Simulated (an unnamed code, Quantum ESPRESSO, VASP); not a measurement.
**Code comparison for NbH (Cmme, 4 atoms in the cell)**

Self-consistent single point.

```
NbH
1.0
    1.85422    -2.40469     0.00000
    1.85422     2.40469     0.00000
    0.00000     0.00000     4.82729
Nb H
2 2
Cartesian
  1.85422  -1.20234   1.29777
  1.85422   1.20234   3.52952
  0.92711   0.00000   0.00000
  2.78133   0.00000   0.00000
```

All programs got the same cell, k-point mesh and kind of occupations (in the unnamed code's words: kpoints.mp_grid.grid = 11 11 7; scf.occupations.method = gaussian; scf.occupations.width = 0.136 eV); potentials, basis and cutoffs are each program's usual ones.

```json
[
 {"code": "VASP", "model": "LDA (PZ), VASP's LDA PAW potentials (set 64)", "pressure (GPa)": "-14.22", "largest force (eV/Å)": "0.039", "cutoff": "300 eV"},
 {"code": "Quantum ESPRESSO", "model": "LDA (PZ), GBRV 1.5 ultrasoft (LDA) pseudopotentials", "pressure (GPa)": "-12.44", "largest force (eV/Å)": "0.047", "cutoff": "40 Ry"},
 {"code": "unnamed code", "model": "LDA (PW92), PAW files made with PBE", "pressure (GPa)": "-12.32", "largest force (eV/Å)": "0.049", "cutoff": "default"}
]
```

The spread over the programs that give each value: pressure within 1.90 GPa; largest force within 0.010 eV/Å.

The starting cell comes from a database of computed structures (which also holds hypothetical and non-ambient phases and stackings), without a prior relaxation at this level. Its lattice was rescaled by a random factor within 2.5 % of one. On the unnamed code's run: Spin polarisation is off. In the base run, with a pressure of about -12 GPa the cell is away from its equilibrium volume at this level.

### Question
Why do the programs differ, and what cannot be compared?

### Answer
Differences of this kind can come from the potentials, where these differ, and from what each basis and cutoff leave unconverged. The zero of total energies and Fermi levels follows the potentials and each program's conventions, so they are not compared here. The unnamed code's pressure is given at a fixed set of plane waves, as the other plane-wave codes print theirs; with its correction for the finite basis it is -12.25 GPa. The same LDA comes in different parametrisations, which differ slightly. In the pressure, VASP (by 1.79) lies more than 1 GPa from the median of the plane-wave programs. The largest forces agree within 0.010 eV/Å.

VASP's run is marked for a possible Pulay error in its stress at this cutoff; no cutoff test was made.

Left out of this page: ABINIT, GPAW, FLEUR and SIESTA (not drawn, or without a comparable value); Elk (stopped by limits of time or memory).

The unnamed code is a first-principles code.

Keys are those of the unnamed code.
